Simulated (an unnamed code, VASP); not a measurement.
# LaAuSe2 (alpha-NaFeO2 type (invented)): VASP beside the unnamed code

Wanted: the spread between two codes on one cell, functional and k mesh. The cell is generated by rule, not measured, and may not be a known phase. The cell is taken from a series of runs on this material, whose earlier steps may have relaxed, scaled, displaced or heated it; both programs get it as it stands.

Program: the unnamed code. Level of theory: plane waves, with VASP 6.6.1 beside it; PBEsol. Results are calculated unless marked as measured.

**1. Set-up**

Symmetry: R-3m, No. 166, trigonal system. Conventional cell: a = 4.438 Å, b = 4.438 Å, c = 16.850 Å, α = 90.00°, β = 90.00°, γ = 120.00°. Nearest to Au lie 6 Se at 2.87 Å. Nearest to La lie 6 Se at 2.98 Å. Nearest to Se lie 3 Au at 2.87 Å and 3 La at 2.98 Å. Farther neighbours and most contacts between anions are not listed.

**2. The unnamed code: zone-centre phonons, PBEsol**

The unnamed code runs on its default PAW (the set named soft_2) files.

Second derivatives magnify differences that forces hide, and they need a tight electronic threshold.

input.yaml

```yaml
crystal:
  lattice:
    - [2.2188752466, 1.28106809, 5.6167296463]
    - [-2.2188752466, 1.28106809, 5.6167296463]
    - [0.0, -2.5621365729, 5.6167295566]
  atoms:
    - { symbol: Au, position: [1.0, 0.0, 0.0] }
    - { symbol: La, position: [0.5, 0.5, 0.5] }
    - { symbol: Se, position: [0.2566485223, 0.2566485223, 0.2566485223] }
    - { symbol: Se, position: [0.7433514777, 0.7433514777, 0.7433514777] }
kpoints:
  mp_grid: { grid: [9, 9, 9] }
hamiltonian:
  xc: pbesol
scf:
  occupations: { method: fixed }
output:
  eigenvalues: true
phonons:
  method: dfpt
  dielectric: true
  rigid_motions: translations
```

Run with:

```bash
dft run input.yaml --threads 2 --pin off --max-ram 5120MiB --backend cpu --events-out ev --progress --plain --runs-dir out
```

Numbers of over 12 decimals in the logs are rounded to 6 here.

The log of the run:

```text
Engine: dft, aarch64-unknown-linux-gnu
Pseudopotentials: kind: paw
Pseudopotential: Au, paw, valence charge 19, recommended cutoff 420 eV (normal), Au.paw
Pseudopotential: La, paw, valence charge 11, recommended cutoff 420 eV (normal), La.paw
Pseudopotential: Se, paw, valence charge 16, recommended cutoff 420 eV (normal), Se.paw
Functional definition: PBEsol
  exchange = pbesol_x
  correlation = pbesol_c
Crystal: 4 atoms, lattice volume = 95.794 Å³
Basis set: ecut = 420 eV, 1903 PW (Γ), exchange–correlation on 90×90×90 points (8 copies of the dense FFT grid, shifted against one another)
Bands: 38, of which v1, the nominal top of the filled ones, is band 31 counted from 1 (30 counted from 0)
Symmetry: 12 space group operations
k-points: 205 of 729 (irreducible under 2 space group operations, time reversal used)
Non-local potential: Au, projectors of the file, l = 0: 3, l = 1: 2, l = 2: 2, l = 3: 1
Non-local potential: La, projectors of the file, l = 0: 3, l = 1: 2, l = 2: 2, l = 3: 3
Non-local potential: Se, projectors of the file, l = 0: 2, l = 1: 2, l = 2: 3, l = 3: 1
PAW form: soft (Blöchl's): semilocal exchange-correlation on the pseudo side does not see the compensation charge
PAW frozen core: Au, regenerated for the run's functional, and the local potential with it (the file was generated under x = pbe(κ = 0.804, μ = 0.219515), c = pbe(β = 0.066725))
PAW frozen core: La, regenerated for the run's functional, and the local potential with it (the file was generated under x = pbe(κ = 0.804, μ = 0.219515), c = pbe(β = 0.066725))
PAW frozen core: Se, regenerated for the run's functional, and the local potential with it (the file was generated under x = pbe(κ = 0.804, μ = 0.219515), c = pbe(β = 0.066725))
PAW one-centre angular grid: Au, 590 points (default); XC on 64 Gauss nodes
PAW one-centre angular grid: La, 590 points (default); XC on 64 Gauss nodes
PAW one-centre angular grid: Se, 590 points (default); XC on 64 Gauss nodes
Initial density: superposition of atomic densities (neutral atoms: chi_scale 0, normalization atom), corrected by the library's trained network
Initial wavefunctions: pseudopotential atomic-orbital guess
Functional: x = pbesol(κ = 0.804, μ = 0.123457), c = pbesol(β = 0.046)
SCF iter   1: F=—  HF=-30020.964376 eV  |F-HF|=—  |Δ(HF+E_count)|=         —  Δρ=3.35e-3  dr2=9.30e-3  ethr=1.77e-3  ⟨swp⟩=4.6  Hψ=23178  notcnv=0  defer=717
preconditioner: auto → Resta (q_TF=auto, 2.537 Å⁻¹)  ε∞=6.8  [insulator: Δε(μ)=0.633 eV  Ē_g=8.922 eV  n_scr=28 (ndim 8)  ℏωp=21.5 eV  f_vac=0.000  ε∞_Penn≈6.8]
SCF iter   2: F=—  HF=-30020.963162 eV  |F-HF|=—  |Δ(HF+E_count)|=   1.21e-3  Δρ=1.81e-3  dr2=2.71e-3  ethr=1.50e-5  ⟨swp⟩=2.7  Hψ=16262  notcnv=0  defer=1023
SCF iter   3: F=—  HF=-30020.962584 eV  |F-HF|=—  |Δ(HF+E_count)|=   5.78e-4  Δρ=4.24e-4  dr2=1.86e-4  ethr=4.37e-6  ⟨swp⟩=2.3  Hψ=10900  notcnv=0  defer=1023
SCF iter   4: F=—  HF=-30020.962549 eV  |F-HF|=—  |Δ(HF+E_count)|=   3.50e-5  Δρ=1.30e-4  dr2=1.91e-5  ethr=2.99e-7  ⟨swp⟩=2.2  Hψ=13895  notcnv=0  defer=1021
SCF iter   5: F=—  HF=-30020.962543 eV  |F-HF|=—  |Δ(HF+E_count)|=   6.08e-6  Δρ=4.44e-5  dr2=2.60e-6  ethr=3.08e-8  ⟨swp⟩=2.6  Hψ=13345  notcnv=0  defer=462
SCF iter   6: F=—  HF=-30020.962609 eV  |F-HF|=—  |Δ(HF+E_count)|=   6.59e-5  Δρ=1.13e-5  dr2=1.34e-7  ethr=4.20e-9  ⟨swp⟩=2.0  Hψ=11068  notcnv=0  defer=445
SCF iter   7: F=—  HF=-30020.962609 eV  |F-HF|=—  |Δ(HF+E_count)|=   3.52e-8  Δρ=5.15e-6  dr2=2.91e-8  ethr=2.17e-10  ⟨swp⟩=2.0  Hψ=13699  notcnv=0  defer=445
SCF iter   8: F=—  HF=-30020.962609 eV  |F-HF|=—  |Δ(HF+E_count)|=   8.05e-9  Δρ=1.29e-6  dr2=1.45e-9  ethr=4.70e-11  ⟨swp⟩=2.0  Hψ=13700  notcnv=0  defer=445
SCF iter   9: F=-30020.962609 eV  HF=-30020.962609 eV  |F-HF|=1.09e-11  |Δ(HF+E_count)|=  9.06e-10  Δρ=2.62e-7  dr2=6.03e-11  ethr=1.00e-12  ⟨swp⟩=11.5  Hψ=51595  notcnv=0
SCF 1 converged in 9 iterations: F = -30020.962609 eV  dr2 = 6.03e-11
  greatest PAW one-centre occupation: 1.001 electrons in one spin orbital (limit 2), on the Au atom at site 0 (counted from 0), in its partial waves of l = 0
NSCF: frozen V_eff on 10 k-points
DFPT response loops at Γ: preconditioner auto → Resta (q_TF=auto, 2.537 Å⁻¹)  ε∞=9.6 (no band partly filled); β = 1.00, the filter's whole step (`scf.mixing.beta` (0.50) is not read by the response loops at its default; to damp them type it under 1.00, their step now; it binds the ground state too); Broyden in place of MSR1
── the response to a field inside a basis, on 12×12×12 k-points: an SCF that follows is theirs, and a resumed run solves both again ──
Bands: 32, of which v1, the nominal top of the filled ones, is band 31 counted from 1 (30 counted from 0)
k-points: 182 of 1728
Initial density: handed on by an earlier stage of this run
Initial wavefunctions: pseudopotential atomic-orbital guess (no wavefunctions were taken with the density)
Eigensolver: Dense (182 Hₖ)
SCF iter   1: F=—  HF=-30020.936271 eV  |F-HF|=—  |Δ(HF+E_count)|=         —  Δρ=1.41e-4  dr2=5.46e-6  ethr=1.00e-1
preconditioner: auto → Resta (q_TF=auto, 2.537 Å⁻¹)  ε∞=7.9  [insulator: Δε(μ)=0.663 eV  Ē_g=8.191 eV  n_scr=28 (ndim 8)  ℏωp=21.5 eV  f_vac=0.000  ε∞_Penn≈7.9]
SCF iter   2: F=—  HF=-30020.936273 eV  |F-HF|=—  |Δ(HF+E_count)|=   1.77e-6  Δρ=7.91e-5  dr2=1.91e-6  ethr=8.80e-9
SCF iter   3: F=—  HF=-30020.936274 eV  |F-HF|=—  |Δ(HF+E_count)|=   1.34e-6  Δρ=2.38e-5  dr2=3.36e-7  ethr=3.07e-9
SCF iter   4: F=-30020.936274 eV  HF=-30020.936274 eV  |F-HF|=2.93e-9  |Δ(HF+E_count)|=   1.20e-7  Δρ=5.07e-6  dr2=2.40e-8  ethr=5.42e-10
SCF 1 converged in 4 iterations: F = -30020.936274 eV  dr2 = 2.40e-8
DFPT response loops at Γ: preconditioner auto → Resta (q_TF=auto, 2.537 Å⁻¹)  ε∞=9.5 (no band partly filled); β = 1.00, the filter's whole step (`scf.mixing.beta` (0.50) is not read by the response loops at its default; to damp them type it under 1.00, their step now; it binds the ground state too); Broyden in place of MSR1
WARN: field response: ε∞ stands inside a basis, on 12×12×12 points; the force constants stand on the 9×9×9 k-mesh, whose period is 12.83 times the interband length at k = (0.1111, 0.2222, 0.2222), direct gap 1.838 eV, under 14: take them and everything formed from them as unconverged, and compare with a denser kpoints.mp_grid
SCF converged after 9 iterations
Free energy (F): -30020.962609 eV
Harris-Foulkes:  -30020.962609 eV  (|F-HF|=1.09e-11)
Internal energy: -30020.962609 eV  (E = F + TS)
E sigma→0 (E₀):  -30020.962609 eV
Fermi energy:    12.033465 eV
--- Per-component energies (eV) ---
  E_band       = -1021.158392
  E_kinetic    = 1035.996554
  E_local      = -7476.922374  (includes V_loc(G=0)·N_el)
  E_nonlocal   = -1006.840874
  E_hartree    = 3520.579888
  E_xc         = -571.654844
  E_vxc        = -618.101053  (∫ρ·V_xc dr)
  E_paw        = -18632.787351  (= ΣΔE_a)
  E_vpaw       = 3.549299  (= ΣTr[D̂ρ^β])
  E_aug_tail   = 0.000252  (compensation charges beyond the density's cutoff)
  E_ewald      = -6891.829750
  E_core_change = 2.495889  (= ΣΔE_core)
  E_smearing   = -0.000000  (= −TS)
  E_closure    = -0.000000  (closes the sum)
  Σ components = -30020.962609   (vs F -30020.962609, Δ=0.00e0)
--- Band table (eV; the first three rows and the last of 205) ---
  k-point 0: bands = [... 27 lower, 10.4405, 10.6359, 10.6359, 11.3929, 12.6855, 14.0853, 14.4574, 14.4574, ... 3 higher]
  k-point 1: bands = [... 27 lower, 10.1725, 10.6221, 10.9027, 11.6332, 13.2357, 13.8279, 14.3009, 14.3922, ... 3 higher]
  k-point 2: bands = [... 27 lower, 9.7820, 10.1410, 11.2705, 11.5585, 13.2723, 13.9279, 14.2594, 14.5006, ... 3 higher]
  k-point 204: bands = [... 27 lower, 9.7290, 9.9016, 11.4705, 11.6464, 13.4519, 13.7794, 14.0375, 14.3734, ... 3 higher]
--- Phonons (Γ-DFPT): 6 representative perturbations + reference, on 205 of 729 k-points (Σ response iterations 20) ---
  k mesh reduced under 2 symmetry operations, with k and −k counted as one. Each operation leaves every solved perturbation unchanged. A smaller set is not considered because the run solves the response to a homogeneous field
  ASR residual: 2.016e-4 → 0.000e0 eV/Å²; symmetrization residual: 2.591e-5 eV/Å²
  ASR residual per site (eV/Å²): 1.88e-4 2.02e-4 9.27e-5 9.27e-5
  Γ frequencies (cm⁻¹): -46.98 -32.54 -32.54 0.00 0.00 0.00 104.85 118.34 118.34 125.98 125.98 150.61
  ε∞ (high-frequency dielectric tensor):
       16.018251     0.000000     0.000000
        0.000000    16.018251     0.000000
        0.000000     0.000000    12.634862
  softest optical mode at Γ: -46.98 cm⁻¹; the repairs (sum rule, projections) moved no ω² at Γ by more than (1.21 cm⁻¹)²
  Born effective charges Z* (e; rows j = field, columns β = displacement):
    site 0:
         2.40610    0.00000    0.00000
         0.00000    2.40610    0.00000
         0.00000    0.00000    1.20409
    site 1:
         4.78597   -0.00000   -0.00000
        -0.00000    4.78597    0.00000
        -0.00000    0.00000    4.17903
    site 2:
        -3.59603   -0.00000    0.00000
        -0.00000   -3.59603   -0.00000
         0.00000   -0.00000   -2.69156
    site 3:
        -3.59603   -0.00000    0.00000
        -0.00000   -3.59603   -0.00000
        -0.00000   -0.00000   -2.69156
  Z* charge neutrality: 4.768e-3 e pre-enforcement
  solved inside a basis spanned on kpoints, on 12×12×12 k-points, its susceptibility summed on 14×14×14: ε∞ is read to err by 7.6e-2, Z* by 3.3e-2 e (field_mesh: kpoints solves on kpoints); Z* is corrected for what the basis lacks
  optical modes at Γ without the LO–TO term, one row a degenerate level:
      ω (cm⁻¹)  modes    IR ((D/Å)²/amu)
        -46.98      1             1.0278
        -32.54      2             3.2082
        104.85      1             6.2755
        118.34      2             0.0000
        125.98      2            20.8681
        150.61      1             0.0000
  optical modes at Γ + LO–TO along q̂ = [1.0000, 0.0000, 0.0000]:
      ω (cm⁻¹)  modes    IR ((D/Å)²/amu)
        -46.98      1             1.0278
        -32.54      1             1.6041
         10.13      1             0.4204
[...]
optical modes at Γ + LO–TO along q̂ = [0.0000, 1.0000, 0.0000]:
      ω (cm⁻¹)  modes    IR ((D/Å)²/amu)
[...]
150.61      1             0.0000
        177.32      1            11.6177
  optical modes at Γ + LO–TO along q̂ = [0.0000, 0.0000, 1.0000]:
      ω (cm⁻¹)  modes    IR ((D/Å)²/amu)
        -35.43      1             0.2738
        -32.54      2             3.2082
        118.34      2             0.0000
        125.98      2            20.8681
        150.61      1             0.0000
        151.36      1             7.0295
```

Run time: 11 min. Hardware: 2 threads of Arm Neoverse V2, shared host.

Reading the cycles: dr2 is the Hartree energy of the density residual (eV), the measure of convergence; HF is the Harris–Foulkes estimate of the energy, which meets the free energy F at convergence.

[end of part 1 of 3]

[Lines on the potential files, build, host, timing and source positions are cut from VASP's logs without a mark.]

[Logs are printed without paths, hosts, clocks, repeated set-up lines and the standing remarks that a program may print on its own settings, such as how far it seeks lower states.]

[Hosts, paths, dates, database ids (printed as entryN), source tags and the programs' standing remarks are cut or masked in the printed files.]

[VASP runs that did not converge can be left out without a line of their own.]
